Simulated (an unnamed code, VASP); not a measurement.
## ZrN (ZrN strained to the junction's net): VASP beside the unnamed code

Wanted: the spread between two codes on one cell, functional and k mesh. The cell is generated by rule, not measured, and may not be a known phase. The structure shown is the end of the unnamed-code relaxation below.

Program: the unnamed code. Level of theory: plane waves, with VASP 6.6.1 beside it; PBE. Results are calculated unless marked as measured.

## Step 1: The structure

The structure is trigonal, space group R-3m (No. 166). Conventional cell: a = 3.111 Å, b = 3.111 Å, c = 8.243 Å, α = 90.00°, β = 90.00°, γ = 120.00°. Zr has 6 N at 2.26 Å nearest. Nearest to N lie 6 Zr at 2.26 Å. Farther neighbours and most contacts between anions are not listed.

## Step 2: unnamed code: relaxation, PBE

The unnamed code runs on its default PAW (the set named soft_2) files.

This run makes the geometry at which the two programs are then compared.

Contents of input.yaml:

```yaml
crystal:
  lattice:
    - [3.111, 0.0, 0.0]
    - [-1.5555, 2.6942050312, 0.0]
    - [0.0, 0.0, 8.2103835023]
  atoms:
    - { symbol: Zr, position: [0.0, 0.0, 0.0] }
    - { symbol: "N", position: [0.3333333333, 0.6666666667, 0.1666666667] }
    - { symbol: Zr, position: [0.6666666667, 0.3333333333, 0.3333333333] }
    - { symbol: "N", position: [0.0, 0.0, 0.5] }
    - { symbol: Zr, position: [0.3333333333, 0.6666666667, 0.6666666667] }
    - { symbol: "N", position: [0.6666666667, 0.3333333333, 0.8333333333] }
kpoints:
  mp_grid: { grid: [12, 12, 4] }
scf:
  occupations: { method: fermi_dirac, width: 0.1 }
  max_iter: 150
hamiltonian:
  xc: pbe
relax:
  f_tol: 0.01
  max_steps: 40
  cell: { fix: [a, b, angles] }
```

On the command line:

```
> dft run input.yaml --threads 4 --pin off --max-ram 12288MiB --backend cpu --events-out ev --progress --plain --runs-dir out
```

Numbers of over 12 decimals in the logs are rounded to 6 here.

Output:

```text
Engine: dft, x86_64-unknown-linux-gnu
Pseudopotentials: kind: paw
Pseudopotential: Zr, paw, valence charge 12, recommended cutoff 420 eV (normal), Zr.paw
Pseudopotential: N, paw, valence charge 5, recommended cutoff 420 eV (normal), N.paw
Functional definition: PBE
  parameter kappa = 0.804
  parameter beta = 0.066725
  exchange = pbe_x(kappa = kappa, mu = beta*pi^2/3)
  correlation = pbe_c(beta = beta)
Crystal: 6 atoms, lattice volume = 68.817 Å³
Basis set: ecut = 420 eV, 1359 PW (Γ), exchange–correlation on 48×48×120 points (8 copies of the dense FFT grid, shifted against one another)
Bands: 32, of which v1, the nominal top of the filled ones, is band 26 counted from 1 (25 counted from 0)
Symmetry: 36 space group operations
Space group: R-3m (ITA 166), of the structure as read, at distance tolerance 4.1e-5 Å
k-points: 69 of 576
Non-local potential: Zr, projectors of the file, l = 0: 3, l = 1: 2, l = 2: 2, l = 3: 2
Non-local potential: N, projectors of the file, l = 0: 2, l = 1: 2, l = 2: 1
PAW form: soft (Blöchl's): semilocal exchange-correlation on the pseudo side does not see the compensation charge
PAW one-centre angular grid: Zr, 590 points (default); XC on 64 Gauss nodes
PAW one-centre angular grid: N, 110 points (default); XC on 64 Gauss nodes
Initial density: superposition of atomic densities (neutral atoms: chi_scale 0, normalization atom), corrected by the library's trained network
Initial wavefunctions: pseudopotential atomic-orbital guess
Functional: x = pbe(κ = 0.804, μ = 0.219515), c = pbe(β = 0.066725)
SCF iter   1: F=—  HF=-13713.573379 eV  |F-HF|=—  |Δ(HF+E_count)|=         —  Δρ=2.02e-3  dr2=2.56e-3  ethr=1.77e-3  ⟨swp⟩=4.7  Hψ=8598  notcnv=0
preconditioner: auto → Kerker (q_TF=auto, 2.595 Å⁻¹)  [metal: Δε(μ)=0.027 eV  Ē_g=17.592 eV  σ=0.100 eV  W_gap=0.07  n_scr=24 (ndim 8)  ℏωp=30.0 eV  f_vac=0.000  D(μ)=1.72/eV (n_scr^D=4)]
SCF iter   2: F=—  HF=-13713.571314 eV  |F-HF|=—  |Δ(HF+E_count)|=   2.06e-3  Δρ=8.89e-4  dr2=3.80e-4  ethr=5.02e-6  ⟨swp⟩=2.0  Hψ=4478  notcnv=0
SCF iter   3: F=—  HF=-13713.571307 eV  |F-HF|=—  |Δ(HF+E_count)|=   7.12e-6  Δρ=3.56e-4  dr2=7.98e-5  ethr=7.45e-7  ⟨swp⟩=2.1  Hψ=2897  notcnv=0
SCF iter   4: F=—  HF=-13713.571319 eV  |F-HF|=—  |Δ(HF+E_count)|=   1.17e-5  Δρ=6.31e-5  dr2=2.39e-6  ethr=1.57e-7  ⟨swp⟩=2.9  Hψ=4107  notcnv=0
SCF iter   5: F=—  HF=-13713.571319 eV  |F-HF|=—  |Δ(HF+E_count)|=   2.61e-7  Δρ=1.38e-5  dr2=1.20e-7  ethr=4.69e-9  ⟨swp⟩=2.3  Hψ=3005  notcnv=0
SCF iter   6: F=-13713.571319 eV  HF=-13713.571319 eV  |F-HF|=1.09e-9  |Δ(HF+E_count)|=   5.84e-9  Δρ=3.39e-6  dr2=4.61e-9  ethr=1.96e-10  ⟨swp⟩=4.0  Hψ=6931  notcnv=0
SCF 1 converged in 6 iterations: F = -13713.571319 eV  dr2 = 4.61e-9
  greatest PAW one-centre occupation: 0.996 electrons in one spin orbital (limit 2), on the Zr atom at site 4 (counted from 0), in its partial waves of l = 0
relax step   1: F+E_penalty+E_count = -13713.57131884 eV  Δ(F+E_penalty+E_count) = +0.000e0 eV  max|allowed force component| = 2.903e-27 eV/Å  Δτ_max = 0.0000 Å  P = +15.625 GPa  Ω = 68.817 Å³  fix = [a, b, alpha, beta, gamma]  reactions: a +22.429, b +22.429 GPa  (6 SCF iters, dr2 threshold 1.00e-7 eV, accepted)
[...]
relax step   2: F+E_penalty+E_count = -13713.57073884 eV  Δ(F+E_penalty+E_count) = +5.800e-4 eV  max|allowed force component| = 5.151e-26 eV/Å  Δτ_max = 0.0000 Å  P = +13.364 GPa  Ω = 69.318 Å³  energy of the carried Pulay correction = -1.160e-3 eV  fix = [a, b, alpha, beta, gamma]  reactions: a +20.860, b +20.860 GPa  (4 SCF iters, dr2 threshold 6.00e-7 eV, accepted)
[...]
relax step   3: F+E_penalty+E_count = -13713.57240567 eV  Δ(F+E_penalty+E_count) = -1.667e-3 eV  max|allowed force component| = 1.246e-25 eV/Å  Δτ_max = 0.0000 Å  P = +14.363 GPa  Ω = 69.094 Å³  energy of the carried Pulay correction = -6.430e-4 eV  fix = [a, b, alpha, beta, gamma]  reactions: a +21.551, b +21.551 GPa  (4 SCF iters, dr2 threshold 6.00e-7 eV, accepted)
[...]
relax step   4: F+E_penalty+E_count = -13713.57311305 eV  Δ(F+E_penalty+E_count) = -7.074e-4 eV  max|allowed force component| = 1.524e-28 eV/Å  Δτ_max = 0.0000 Å  P = +14.377 GPa  Ω = 69.094 Å³  fix = [a, b, alpha, beta, gamma]  reactions: a +21.559, b +21.559 GPa  stress off target by 1.42e-2 GPa on what of the cell is left free  SCF on the basis re-selected at this cell (its energy is not comparable with the rows above)  (5 SCF iters)
basis re-selected at this cell: Δ(F+E_penalty+E_count) = -7.074e-4 eV, ΔP = +0.014 GPa vs the last step (what re-selecting the basis moved, of the pressure what is left beyond the Pulay correction that the steps carried, after the strain that the cell walked since its last selection, with what the two solves' SCF thresholds leave and, on support functions, any second-order correction that the steps lacked; it is no m [...]
SCF converged after 5 iterations
Free energy (F): -13713.573113 eV
Harris-Foulkes:  -13713.573113 eV  (|F-HF|=1.82e-12)
Internal energy: -13713.515387 eV  (E = F + TS)
E sigma→0 (E₀):  -13713.544250 eV
Entropy (-TS):   -0.057726 eV (-9.621 meV/atom)
Fermi energy:    18.482676 eV
--- Per-component energies (eV) ---
  E_band       = -34.525575
  E_kinetic    = 1412.889685
  E_local      = -1788.684074  (includes V_loc(G=0)·N_el)
  E_nonlocal   = 370.099204
  E_hartree    = 541.620573
  E_xc         = -675.830054
  E_vxc        = -816.319648  (∫ρ·V_xc dr)
  E_paw        = -9242.042999  (= ΣΔE_a)
  E_vpaw       = -295.752223  (= ΣTr[D̂ρ^β])
  E_aug_tail   = 0.000341  (compensation charges beyond the density's cutoff)
  E_ewald      = -4331.568063
  E_smearing   = -0.057726  (= −TS)
  E_closure    = 0.000000  (closes the sum)
  Σ components = -13713.573113   (vs F -13713.573113, Δ=0.00e0)
--- Forces (eV/Å), atoms counted from 1 ---
  atom   1  Zr     0.00000000     0.00000000     0.00000000
  atom   2  N      0.00000000    -0.00000000     0.00000000
  atom   3  Zr    -0.00000000    -0.00000000    -0.00000000
  atom   4  N      0.00000000     0.00000000     0.00000000
  atom   5  Zr     0.00000000     0.00000000     0.00000000
  atom   6  N     -0.00000000     0.00000000    -0.00000000
  max |Σ_I F_I| component: 1.62e-28 eV/Å
--- Stress (GPa, compression-positive) ---
       21.558863       0.000000       0.000000
        0.000000      21.558863      -0.000000
        0.000000      -0.000000       0.014211
  P = ⅓ Tr σ = 14.3773 GPa (143.773 kbar)
--- Relaxed structure (3 steps of the walk, 3 accepted, 1 SCFs on fresh bases) ---
  F+E_penalty+E_count = -13713.57311305 eV   max|allowed force component| = 1.524e-28 eV/Å   (the final SCF, on the basis selected at the relaxed cell)
  cell:  # Å, volume = 69.0940 Å³
    - [3.111000, 0, 0]
    - [-1.555500, 2.694205, 0]
    - [0, 0, 8.243460]
  atoms:
    - { symbol: Zr, position: [0, 0, 0] }
    - { symbol: N, position: [0.333333, 0.666667, 0.166667] }
    - { symbol: Zr, position: [0.666667, 0.333333, 0.333333] }
    - { symbol: N, position: [0, 0, 0.5] }
    - { symbol: Zr, position: [0.333333, 0.666667, 0.666667] }
    - { symbol: N, position: [0.666667, 0.333333, 0.833333] }
```

Elapsed: 21 s, on 4 threads of AMD EPYC 7571, shared host; peak memory 0.53 GiB.

In the SCF lines HF is the Harris–Foulkes energy and dr2 the Hartree energy of the density residual, in eV; the loop may stop once dr2 is under the threshold and the program's other checks hold. Hψ counts applications of the Hamiltonian.

## Step 3: VASP: single point, PBE

The same cell, functional, mesh and smearing now go to VASP, with its own data sets.

Lines of VASP's logs that name or quote its potential files are left out.

Contents of INCAR:

```
SYSTEM = ZrN
PREC = Accurate
ENCUT = 600
EDIFF = 1E-06
NELM = 120
ISMEAR = -1
SIGMA = 0.1
LREAL = .FALSE.
ALGO = Normal
GGA = PE
NBANDS = 31
LASPH = .TRUE.
LORBIT = 11
LWAVE = .FALSE.
LCHARG = .FALSE.
ISIF = 2
GGA_COMPAT = .FALSE.
KPAR = 2
```

Contents of POSCAR:

```
ZrN
1.0
    3.1110000000      0.0000000000      0.0000000000
   -1.5555000000      2.6942050312      0.0000000000
    0.0000000000      0.0000000000      8.2434597253
Zr N
3 3
Direct
    0.0000000000      1.0000000000      1.0000000000
    0.6666666667      0.3333333333      0.3333333333
    0.3333333333      0.6666666667      0.6666666667
    0.3333333333      0.6666666667      0.1666666667
    0.0000000000      1.0000000000      0.5000000000
    0.6666666667      0.3333333333      0.8333333333
```

Contents of KPOINTS:

```
Automatic mesh
0
Gamma
12 12 4
0 0 0
```

PAW data sets: Zr_sv and N (PBE family, release 64).

On the command line:

```
> mpirun -np 2 vasp_std
```

Output:

```text
[banner, memory and clock lines left out]
running    2 mpi-ranks, on    1 nodes
 distrk:  each k-point on    1 cores,    2 groups
 distr:  one band on    1 cores,    1 groups

 POSCAR found type information on POSCAR ZrN
 POSCAR found :  2 types and       6 ions
 LDA part: xc-table for (Slater+PW92), standard interpolation
 POSCAR, INCAR and KPOINTS ok, starting setup
 FFT: planning ... GRIDC
 FFT: planning ... GRID_SOFT
 FFT: planning ... GRID
 WAVECAR not read
 entering main loop
       N       E                     dE             d eps       ncg     rms          rms(c)
DAV:   1     0.544648191301E+03    0.54465E+03   -0.30786E+04  4278   0.188E+03
DAV:   2    -0.231165203143E+02   -0.56776E+03   -0.55292E+03  5046   0.507E+02
DAV:   3    -0.687054189533E+02   -0.45589E+02   -0.45236E+02  6684   0.127E+02
DAV:   4    -0.710427429989E+02   -0.23373E+01   -0.23344E+01  6337   0.243E+01
DAV:   5    -0.710918101666E+02   -0.49067E-01   -0.49063E-01  5918   0.365E+00    0.412E+01
DAV:   6    -0.607601559890E+02    0.10332E+02   -0.62903E+01  4993   0.409E+01    0.177E+01
DAV:   7    -0.607712102911E+02   -0.11054E-01   -0.55077E+00  6741   0.108E+01    0.997E+00
DAV:   8    -0.607588058043E+02    0.12404E-01   -0.27997E-01  5131   0.366E+00    0.987E-01
DAV:   9    -0.607496170094E+02    0.91888E-02   -0.12137E-01  5906   0.147E+00    0.695E-01
DAV:  10    -0.607490076527E+02    0.60936E-03   -0.16534E-02  5424   0.874E-01    0.192E-01
DAV:  11    -0.607490705355E+02   -0.62883E-04   -0.67913E-04  6489   0.197E-01    0.483E-02
DAV:  12    -0.607490450244E+02    0.25511E-04   -0.58769E-05  5846   0.457E-02    0.137E-02
DAV:  13    -0.607490453791E+02   -0.35466E-06   -0.25297E-06  4175   0.112E-02
   1 F= -.60749045E+02 E0= -.60720190E+02  d E =-.577106E-01
```

From OUTCAR (step 3):

```text
ion  position               nearest neighbor table
   1  0.000  0.000  0.000-   4 2.26   6 2.26   6 2.26   4 2.26   6 2.26   4 2.26   2 3.28   3 3.28
                             3 3.28   2 3.28   2 3.28   3 3.28
   2  0.667  0.333  0.333-   4 2.26   4 2.26   4 2.26   5 2.26   5 2.26   5 2.26   1 3.28   1 3.28
                             1 3.28   3 3.28   3 3.28   3 3.28
   3  0.333  0.667  0.667-   6 2.26   6 2.26   6 2.26   5 2.26   5 2.26   5 2.26   1 3.28   1 3.28
                             1 3.28   2 3.28   2 3.28   2 3.28
   4  0.333  0.667  0.167-   2 2.26   2 2.26   2 2.26   1 2.26   1 2.26   1 2.26
   5  0.000  0.000  0.500-   2 2.26   3 2.26   2 2.26   3 2.26   2 2.26   3 2.26
   6  0.667  0.333  0.833-   3 2.26   3 2.26   3 2.26   1 2.26   1 2.26   1 2.26

  LATTYP: Found a hexagonal cell.
 ALAT       =     3.1110000000
 C/A-ratio  =     2.6497781181

 Subroutine GETGRP returns: Found 12 space group operations
 (whereof 12 operations were pure point group operations)

The static configuration has the point symmetry D_3d.

 Found     69 irreducible k-points:

   k-points           NKPTS =     69   k-points in BZ     NKDIM =     69   number of bands    NBANDS=     31

   dimension x,y,z NGX =    28 NGY =   28 NGZ =   70
   dimension x,y,z NGXF=    56 NGYF=   56 NGZF=  140

   ENCUT  =  600.0 eV  44.10 Ry    6.64 a.u.   6.21  6.21 16.46*2*pi/ulx,y,z

   NELECT =      51.0000    total number of electrons

 k-points in reciprocal lattice and weights: Automatic mesh
   0.00000000  0.00000000  0.00000000       0.002
   0.08333333 -0.00000000  0.00000000       0.010
   0.16666667  0.00000000  0.00000000       0.010
   0.25000000  0.00000000  0.00000000       0.010
   0.33333333 -0.00000000  0.00000000       0.010
   0.41666667  0.00000000  0.00000000       0.010
   0.50000000  0.00000000  0.00000000       0.005
   0.08333333  0.08333333  0.00000000       0.010
   0.16666667  0.08333333  0.00000000       0.021
[...]
0.33333333  0.25000000  0.50000000       0.021
   0.33333333  0.33333333  0.50000000       0.003

 average (electrostatic) potential at core
       1 -71.5715       2 -71.5715       3 -71.5715       4 -56.9678       5 -56.9678
       6 -56.9678

 E-fermi :  12.5025

 k-point     1 :       0.0000    0.0000    0.0000
  band No.  band energies     occupation
    ...
     23      10.0241      2.00000
     24      10.0241      2.00000
     25      11.3556      1.99998
     26      12.4322      1.33766
     27      12.4322      1.33766
     28      13.9595      0.00000
     29      13.9595      0.00000
     30      14.3501      0.00000
     31      14.3504      0.00000

 k-point     2 :       0.0833   -0.0000    0.0000
  band No.  band energies     occupation
    ...
     22       9.1515      2.00000
     23       9.4830      2.00000
     24       9.7518      2.00000
     25      11.5499      1.99985
     26      12.4681      1.17024
     27      12.7002      0.24315
     28      13.2347      0.00132
     29      13.8259      0.00000
     30      14.2397      0.00000
     31      14.6690      0.00000

 k-point     3 :       0.1667    0.0000    0.0000
  band No.  band energies     occupation
    ...
     22       8.2557      2.00000
     23       8.6913      2.00000
     24       9.1763      2.00000
     25      11.7983      1.99825
     26      12.1383      1.94894
     27      12.7837      0.11330
     28      13.3802      0.00031
     29      14.0523      0.00000
     30      14.2437      0.00000
     31      15.2767      0.00000

  Total        9.3758235      9.3758235      0.0968324      0.0000000      0.0000000      0.0000000
  in kB      217.4101588    217.4101588      2.2453856      0.0000000      0.0000000      0.0000000
  external PRESSURE =     145.6885677 kB  Pullay stress =       0.0000000 kB

  energy-cutoff  :      600.00
  volume of cell :       69.09
      direct lattice vectors                 reciprocal lattice vectors
     3.111000000  0.000000000  0.000000000     0.321440051  0.185583500  0.000000000
    -1.555500000  2.694205031  0.000000000     0.000000000  0.371167000  0.000000000
     0.000000000  0.000000000  8.243459725     0.000000000  0.000000000  0.121308290

 POSITION                                       TOTAL-FORCE (eV/Angst)
 -----------------------------------------------------------------------------------
      0.00000      0.00000      0.00000         0.000000     -0.000000      0.000000
      1.55550      0.89807      2.74782         0.000000     -0.000000      0.000000
     -0.00000      1.79614      5.49564        -0.000000      0.000000      0.000000
     -0.00000      1.79614      1.37391        -0.000000     -0.000000     -0.000000
      0.00000      0.00000      4.12173         0.000000     -0.000000      0.000000
      1.55550      0.89807      6.86955        -0.000000     -0.000000      0.000000
 -----------------------------------------------------------------------------------
    total drift:                               -0.000000      0.000000      0.000000

  FREE ENERGIE OF THE ION-ELECTRON SYSTEM (eV)
  ---------------------------------------------------
  free  energy   TOTEN  =       -60.7490453791 eV

  energy  without entropy=      -60.6913347368  energy(sigma->0) =      -60.72019006

 total charge
# of ion       s       p       d       tot
------------------------------------------
    1        2.171   6.043   1.733   9.948
    2        2.171   6.043   1.733   9.948
    3        2.171   6.043   1.733   9.948
    4        1.244   2.494   0.000   3.738
    5        1.244   2.494   0.000   3.738
    6        1.244   2.494   0.000   3.738
--------------------------------------------------
tot         10.245  25.611   5.199  41.055

[... 3 further parts left out ...]
```

The run ends at a pressure of 14.57 GPa.

## Step 4: Comparison

Known differences besides the potentials themselves: the cutoff is 420 eV in the unnamed code and 600 eV in VASP; the unnamed code's pressure holds a Pulay correction, VASP's none. Total energies have different zeros and are not compared.

The two programs side by side:

```csv
quantity,unnamed code,VASP,difference
pressure (GPa),14.38,14.57,-0.19
```

## Step 5: Results

| Property | Result |
| --- | --- |
| difference in pressure (single point, PBE) | -0.19 GPa |

In words: The difference in pressure is -0.19 GPa (single point, PBE), within the 1 GPa picked in this series as the mark of a large difference. How closely two codes agree says nothing of how well the functional describes the real material.

[Lines on the potential files, build, host, timing and source positions are cut from VASP's logs without a mark.]

[Logs are printed without paths, hosts, clocks, repeated set-up lines and the standing remarks that a program may print on its own settings, such as how far it seeks lower states.]

[Hosts, paths, dates, database ids (printed as entryN), source tags and the programs' standing remarks are cut or masked in the printed files.]

[VASP runs that did not converge can be left out without a line of their own.]
